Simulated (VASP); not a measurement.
These are PBE GGA with D4 dispersion, VASP's PBE PAW potentials (set 64) (plane waves; VASP) values and carry that method's errors.

The input files of a VASP run:

**POSCAR**
```
TiS2
1
    1.6866237337    -2.9213183609    -0.0000000000
    1.6866237337     2.9213183609     0.0000000000
   -0.0000000000    -0.0000000000     5.6800028614
Ti S
1 2
Direct
  0.0000000000   1.0000000000   0.0000000000
  0.3333330000   0.6666670000   0.2512270575
  0.6666670000   0.3333330000   0.7487729425
```

INCAR:
```
SIGMA = 0.05   ! width (eV)
LREAL = .FALSE.   ! projection in real space or not
NELM = 100   ! most electronic steps
ENCUT = 520   ! plane-wave cut-off (eV)
GGA = PE   ! PBE
SYSTEM = TiS2
EDIFF = 1E-7   ! SCF stop (eV)
ALGO = Normal   ! blocked Davidson
PREC = Accurate
IVDW = 13   ! D4
LMAXMIX = 4
ICHARG = 11
LASPH = .TRUE.   ! aspherical one-centre terms
ISMEAR = 0   ! Gaussian
LWAVE = .FALSE.
LORBIT = 11   ! lm-projected
LCHARG = .FALSE.
```

### KPOINTS
```
k-points along high-symmetry lines
10
Line-mode
Reciprocal
  0.000000   0.000000   0.000000 ! GAMMA
  0.500000  -0.000000   0.000000 ! M

  0.500000  -0.000000   0.000000 ! M
  0.333333   0.333333   0.000000 ! K

  0.333333   0.333333   0.000000 ! K
  0.000000   0.000000   0.000000 ! GAMMA

  0.000000   0.000000   0.000000 ! GAMMA
  0.000000   0.000000   0.500000 ! A

  0.000000   0.000000   0.500000 ! A
  0.500000  -0.000000   0.500000 ! L

  0.500000  -0.000000   0.500000 ! L
  0.333333   0.333333   0.500000 ! H

  0.333333   0.333333   0.500000 ! H
  0.000000   0.000000   0.500000 ! A

  0.500000  -0.000000   0.500000 ! L
  0.500000  -0.000000   0.000000 ! M

  0.333333   0.333333   0.500000 ! H
  0.333333   0.333333   0.000000 ! K
```

POTCAR, in this order: Ti_sv S (PBE.64 set). Program: vasp_std. Read from the step before: CHGCAR.

The resulting files:

OSZICAR:
```
       N       E                     dE             d eps       ncg     rms          rms(c)
DAV:   1     0.199451944963E+03    0.19945E+03   -0.12311E+04  2880   0.153E+03
DAV:   2    -0.792715439055E+00   -0.20024E+03   -0.19838E+03  3240   0.383E+02
DAV:   3    -0.185260187573E+02   -0.17733E+02   -0.17132E+02  4744   0.103E+02
DAV:   4    -0.190505719766E+02   -0.52455E+00   -0.51642E+00  3456   0.175E+01
DAV:   5    -0.190748481986E+02   -0.24276E-01   -0.24226E-01  4496   0.314E+00
DAV:   6    -0.190751571371E+02   -0.30894E-03   -0.30893E-03  3728   0.328E-01
DAV:   7    -0.190751645329E+02   -0.73958E-05   -0.73958E-05  4640   0.430E-02
DAV:   8    -0.190751646273E+02   -0.94316E-07   -0.94848E-07  3680   0.455E-03
   1 F= -.20011781E+02 E0= -.20009849E+02  d E =-.386392E-02
```

File OUTCAR:
```
 val. band max:        5.7758382300   @ k =   0.0000   0.0000   0.2222

 cond. band min:       5.8063171142   @ k =   0.0000   0.0000   0.1667



 k-point     1 :       0.0000    0.0000    0.0000
  band No.  band energies     occupation
      1     -51.8962      2.00000
      2     -28.1284      2.00000
      3     -28.0748      2.00000
      4     -28.0748      2.00000
      5      -8.1611      2.00000
      6      -6.4386      2.00000
      7       0.2281      2.00000
      8       2.9511      2.00000
      9       2.9511      2.00000
     10       5.6654      1.99992
     11       5.8544      0.16292
     12       5.8544      0.16284
     13       6.2230      0.00000
     14       6.2230      0.00000
     15       6.5804      0.00000
     16       9.2239      0.00000

 k-point     2 :       0.0556    0.0000    0.0000
  band No.  band energies     occupation
      1     -51.8957      2.00000
      2     -28.1275      2.00000
      3     -28.0792      2.00000
      4     -28.0758      2.00000
      5      -8.1229      2.00000
      6      -6.4297      2.00000
      7       0.2751      2.00000
      8       2.8740      2.00000
      9       2.9647      2.00000
     10       5.4481      2.00000
     11       5.6012      2.00000
     12       5.6728      1.99981
     13       6.3505      0.00000
     14       6.4613      0.00000
     15       6.6690      0.00000
     16       9.1462      0.00000

 k-point     3 :       0.1111    0.0000    0.0000
  band No.  band energies     occupation
      1     -51.8945      2.00000
      2     -28.1250      2.00000
      3     -28.0918      2.00000
      4     -28.0786      2.00000
      5      -8.0104      2.00000
      6      -6.4041      2.00000
      7       0.4139      2.00000
      8       2.6746      2.00000
      9       3.0019      2.00000
     10       4.7400      2.00000
     11       5.2381      2.00000
     12       5.6383      2.00000
     13       6.3473      0.00000
     14       6.7747      0.00000
...
```

The density is held fixed in this step, so its total energy and stress have no physical meaning.

The compound is TiS2 in the 1T layered structure. It was relaxed first.
